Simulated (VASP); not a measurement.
Method: PBE GGA, VASP's PBE PAW potentials (set 64) (plane waves; VASP).

VASP input:

File KPOINTS:
```
Automatic mesh
0
Monkhorst-Pack
8 8 8
0 0 0
```

### INCAR
```
LWAVE = .FALSE.
LMAXMIX = 4   # l cut-off of mixed one-centre charges
ISMEAR = 0   # Gaussian
ISIF = 2
NELM = 100   # most electronic steps
EDIFF = 1E-6   # SCF stop (eV)
SIGMA = 0.05   # width (eV)
ALGO = Normal   # blocked Davidson
LREAL = .FALSE.   # projection in real space or not
PREC = Accurate
ENCUT = 400   # plane-wave cut-off (eV)
SYSTEM = SrSe
GGA = PE
LASPH = .TRUE.   # aspherical one-centre terms
LCHARG = .FALSE.
```

**POSCAR**
```
SrSe
1.0
  0.0000000000   3.1200000000   3.1200000000
  3.1200000000   0.0000000000   3.1200000000
  3.1200000000   3.1200000000   0.0000000000
Sr Se
1 1
Cart
  0.0000000000   0.0000000000   0.0000000000
  3.1200000000   3.1200000000   3.1200000000
```

POTCAR, in this order: Sr_sv Se (PBE.64 set). Program: vasp_std.

The run wrote:

**OUTCAR**
```
 ion  position               nearest neighbor table
   1  0.000  0.000  0.000-   2 3.12   2 3.12   2 3.12   2 3.12   2 3.12   2 3.12
   2  0.500  0.500  0.500-   1 3.12   1 3.12   1 3.12   1 3.12   1 3.12   1 3.12
  LATTYP: Found a face centered cubic cell.
 ALAT       =     6.2400000000
 Subroutine PRICEL returns:
 Original cell was already a primitive cell.
 Subroutine GETGRP returns: Found 48 space group operations
The static configuration has the point symmetry O_h .
The dynamic configuration has the point symmetry O_h .
 Subroutine INISYM returns: Found 48 space group operations
 Subroutine IBZKPT returns following result:
 Found     60 irreducible k-points:

 Following reciprocal coordinates:
            Coordinates               Weight
  0.062500  0.062500  0.062500      8.000000
  0.187500  0.062500  0.062500     24.000000
  0.312500  0.062500  0.062500     24.000000
  0.437500  0.062500  0.062500     24.000000
 -0.437500  0.062500  0.062500     24.000000
 -0.312500  0.062500  0.062500     24.000000
 -0.187500  0.062500  0.062500     24.000000
 -0.062500  0.062500  0.062500     24.000000
  0.187500  0.187500  0.062500     24.000000
...
```

### OSZICAR
```
       N       E                     dE             d eps       ncg     rms          rms(c)
DAV:   1     0.642359943697E+02    0.64236E+02   -0.64317E+03  1440   0.970E+02
DAV:   2    -0.565760493127E+01   -0.69894E+02   -0.65038E+02  1784   0.193E+02
DAV:   3    -0.934685040711E+01   -0.36892E+01   -0.36674E+01  2004   0.421E+01
DAV:   4    -0.949400239627E+01   -0.14715E+00   -0.14703E+00  2120   0.768E+00
DAV:   5    -0.949656465998E+01   -0.25623E-02   -0.25621E-02  1980   0.935E-01    0.158E+01
DAV:   6    -0.926316672025E+01    0.23340E+00   -0.46919E-01  1728   0.363E+00    0.101E+01
DAV:   7    -0.926598635886E+01   -0.28196E-02   -0.33070E-01  2040   0.354E+00    0.184E+00
DAV:   8    -0.926251930662E+01    0.34671E-02   -0.49425E-02  1728   0.115E+00    0.404E-01
DAV:   9    -0.926276071058E+01   -0.24140E-03   -0.16045E-03  1836   0.300E-01    0.147E-01
DAV:  10    -0.926310830774E+01   -0.34760E-03   -0.31498E-04  1664   0.130E-01    0.206E-02
DAV:  11    -0.926313232668E+01   -0.24019E-04   -0.32475E-05  2060   0.366E-02    0.263E-02
DAV:  12    -0.926313468536E+01   -0.23587E-05   -0.51945E-06  1808   0.148E-02    0.786E-03
DAV:  13    -0.926313471503E+01   -0.29675E-07   -0.32670E-07  1264   0.413E-03
   1 F= -.92631347E+01 E0= -.92631347E+01  d E =-.493002E-11
```

File OUTCAR:
```
------------------------ aborting loop because EDIFF is reached ----------------------------------------
  FORCE on cell =-STRESS in cart. coord.  units (eV):
  Direction    XX          YY          ZZ          XY          YZ          ZX
  --------------------------------------------------------------------------------------
  Total        0.4850666      0.4850666      0.4850666      0.0000000     -0.0000000      0.0000000
  in kB       12.7943492     12.7943492     12.7943492      0.0000000     -0.0000000      0.0000000
  external PRESSURE =      12.7943492 kB  Pullay stress =       0.0000000 kB
  volume of cell :       60.74
      direct lattice vectors                 reciprocal lattice vectors
     0.000000000  3.120000000  3.120000000    -0.160256410  0.160256410  0.160256410
     3.120000000  0.000000000  3.120000000     0.160256410 -0.160256410  0.160256410
     3.120000000  3.120000000  0.000000000     0.160256410  0.160256410 -0.160256410
 POSITION                                       TOTAL-FORCE (eV/Angst)
 -----------------------------------------------------------------------------------
      0.00000      0.00000      0.00000        -0.000000      0.000000     -0.000000
      3.12000      3.12000      3.12000         0.000000      0.000000      0.000000
 -----------------------------------------------------------------------------------
    total drift:                               -0.000000      0.000000      0.000000
  FREE ENERGIE OF THE ION-ELECTRON SYSTEM (eV)
  ---------------------------------------------------
  free  energy   TOTEN  =        -9.2631347150 eV

  energy  without entropy=       -9.2631347150  energy(sigma->0) =       -9.26313472
```
(Selected blocks of OUTCAR.)

The compound is SrSe in the rock salt structure. The cell was not relaxed at this level. The run is one of a series of settings (KPOINTS 8×8×8 Monkhorst-Pack mesh against the base run), some of them coarse on purpose.
